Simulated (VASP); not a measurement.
Input:

```
O2Si
1.0
    4.15680     0.00000     0.00000
    0.00000     4.15680     0.00000
    0.00000     0.00000     2.66554
Si O
2 4
Direct
  0.00000   0.00000   0.00000
  0.50000   0.50000   0.50000
  0.30539   0.30539   0.00000
  0.80539   0.19461   0.50000
  0.19461   0.80539   0.50000
  0.69461   0.69461   0.00000
```

Calculation: LDA (Ceperley-Alder, Perdew-Zunger), VASP's LDA PAW potentials (set 64) (plane waves; VASP 6.6.1). Numerical set-up: 520 eV cut-off, 5×5×8 Γ-centred mesh, Gaussian smearing of 0.010 eV, potentials Si O.

Q: Give the electronic dielectric tensor ε∞ (DFPT, local fields included).

A: 
```
3.36  0.00  0.00
0.00  3.36  0.00
0.00  0.00  3.54
```

Q: Give the diagonal elements of the Born effective charges (the xy elements aren't zero here).

A: 
| atom | Z*xx | Z*yy | Z*zz | mean |
|---|---|---|---|---|
| Si1 | 3.78 | 3.78 | 4.03 | 3.87 |
| Si2 | 3.78 | 3.78 | 4.03 | 3.87 |
| O3 | -1.89 | -1.89 | -2.01 | -1.93 |
| O4 | -1.89 | -1.89 | -2.01 | -1.93 |
| O5 | -1.89 | -1.89 | -2.01 | -1.93 |
| O6 | -1.89 | -1.89 | -2.01 | -1.93 |

Q: And the static tensor with the ions free?

A: 
```
10.8  0.00  0.00
0.00  10.8  0.00
0.00  0.00  8.86
```

Q: Which frequencies do the optical Γ-point modes have (no LO-TO splitting)?

A: 219, 385, 469 (×2), 585 (×2), 591 (×2), 591 (a separate single mode), 660, 754, 761, 822 (×2), 946 cm⁻¹.

The compound is SiO2 in the rutile structure, stishovite, a high-pressure form. It was relaxed first.
